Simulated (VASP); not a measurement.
Write the native input for VASP 6.6.1 that does the following.

* Task: single point
* Functional: optB88-vdW
* Potentials or basis: VASP PAW PBE potentials, release 64 (Cu, C)
* Cutoff: 520 eV
* k mesh: 12 × 12 × 1
* Occupations: fermi-dirac, width 0.05 eV
* Spin: no spin polarisation
* Further INCAR settings: ALGO = Normal; EDIFF = 1e-07; NBANDS = 40

The structure of Cu5C2 lies in POSCAR:

```
Cu5C2
1.0
    2.5560000000      0.0000000000      0.0000000000
   -1.2780000000      2.2135609321      0.0000000000
    0.0000000000      0.0000000000     24.7480000000
Cu C
5 2
Direct
    0.0000000000      0.0000000000      0.2626474867
    0.3333333333      0.6666666667      0.3469775335
    0.6666666667      0.3333333333      0.4313075804
    0.0000000000      0.0000000000      0.5156376273
    0.3333333333      0.6666666667      0.5999676742
    0.3333333333      0.6666666667      0.7373525133
    0.6666666667      0.3333333333      0.7373525133
```

The cell was built by a generator and needn't be a form met in nature.

The input as run:

INCAR

```
SYSTEM = Cu5C2
AGGAC    = 0.0          
ALGO     = Normal         ! electronic algorithm
EDIFF    = 1E-7           ! SCF threshold, eV
ENCUT    = 520            ! plane-wave cutoff, eV
GGA      = BO             ! functional
ISIF     = 2              ! what is computed and relaxed
ISMEAR   = -1             ! smearing method
LASPH    = .True.         ! aspherical terms in the spheres
LCHARG   = .True.         ! write CHGCAR
LELF     = .True.         ! ELF
LREAL    = .False.        ! projectors in reciprocal space
LUSE_VDW = .True.       
LVACPOTAV= .True.       
LVHAR    = .True.       
LWAVE    = .False.        ! write WAVECAR
NBANDS   = 40             ! bands
NELM     = 80             ! most SCF steps
PARAM1   = 0.1833333333 
PARAM2   = 0.22         
PREC     = Accurate       ! precision mode
SIGMA    = 0.05           ! smearing width, eV
```

KPOINTS

```
k-points
0
Gamma
  12 12 1
  0 0 0
```

Potentials or basis: VASP PAW PBE potentials, release 64 (Cu, C).

Launch:

```sh
$ cat potpaw_PBE.64/Cu/POTCAR potpaw_PBE.64/C/POTCAR > POTCAR
$ mpirun -np 1 vasp_std > vasp.out
```

Results of the run:

| Item | Value |
| --- | --- |
| Largest force | 0.031 eV/Å |
| Band gap on the k mesh | none (metal or under the smearing width) |

Caveat: the PAW data sets were made with another functional, which shifts forces and pressure a little.

Wall time 10 min on 1 thread of Intel(R) Xeon(R) Platinum 8259CL CPU @ 2.50GHz (Skylake/Cascade Lake) (shared host), peak memory 0.68 GiB.
